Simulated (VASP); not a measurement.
# RbClO2: single point with PBE

Crystal: RbClO2.

```
CELL_PARAMETERS angstrom
3.24107 -3.33721 0.00000
3.24107 3.33721 0.00000
0.00000 0.00000 8.01288
ATOMIC_POSITIONS crystal
Rb 0.50000 0.50000 0.00000
Rb 0.50000 0.50000 0.50000
Cl 0.03579 0.96421 0.75000
Cl 0.96421 0.03579 0.25000
O 0.62706 0.97350 0.25000
O 0.97350 0.62706 0.75000
O 0.02650 0.37294 0.25000
O 0.37294 0.02650 0.75000
```

The cell comes from a database or a generator and needn't be the stable form of this composition.

- Program: VASP 6.6.1
- Task: single point
- Functional: PBE
- Potentials or basis: VASP PAW PBE potentials, release 64 (Rb_sv, Cl, O)
- Cutoff: 520 eV
- k mesh: 6 × 6 × 4
- Occupations: fermi-dirac, width 0.05 eV
- Spin: no spin polarisation
- Further INCAR settings: ALGO = Normal; EDIFF = 1e-07; NBANDS = 38

```json
{"Pressure": "0.1 GPa", "Largest force": "0.048 eV/Å", "Band gap on the k mesh": "2.41 eV, indirect (least direct gap 2.88 eV)"}
```

Forces in eV/Å, atoms in the order of the input:
```
Rb   0.000  0.000  0.000
Rb   0.000  0.000  0.000
Cl   0.000  0.018  0.000
Cl   0.000 -0.018  0.000
O   -0.048  0.007  0.000
O   -0.048 -0.007  0.000
O    0.048  0.007  0.000
O    0.048 -0.007  0.000
```

Stress tensor (GPa, compression positive):
```
-0.01  0.00  0.00
 0.00  0.30  0.00
 0.00  0.00 -0.06
```

Levels at points of the mesh, in eV from the valence-band top:
```csv
k point,band 25,band 26,band 27,band 28,band 29,band 30,band 31,band 32
"(0.00, 0.00, 0.00)",-2.54,-2.49,-0.31,0.00,3.10,4.21,4.63,4.72
"(0.50, 0.00, 0.00)",-2.59,-2.39,-0.37,-0.35,2.58,3.03,4.12,4.17
"(0.50, 0.50, 0.00)",-2.34,-2.24,-0.62,-0.47,2.41,2.58,2.60,2.69
"(0.00, 0.00, 0.50)",-2.58,-2.58,-0.16,-0.16,3.68,3.68,4.67,4.67
"(0.50, 0.00, 0.50)",-2.49,-2.49,-0.39,-0.39,2.82,2.82,4.18,4.18
"(0.50, 0.50, 0.50)",-2.28,-2.28,-0.56,-0.56,2.50,2.50,2.65,2.65
```

It took 2.4 min on 1 thread of Intel(R) Xeon(R) 6975P-C (Granite Rapids) (shared host), peak memory 0.38 GiB.

A k mesh can miss the band edges. As with any semilocal functional, this PBE gap is likely too small.
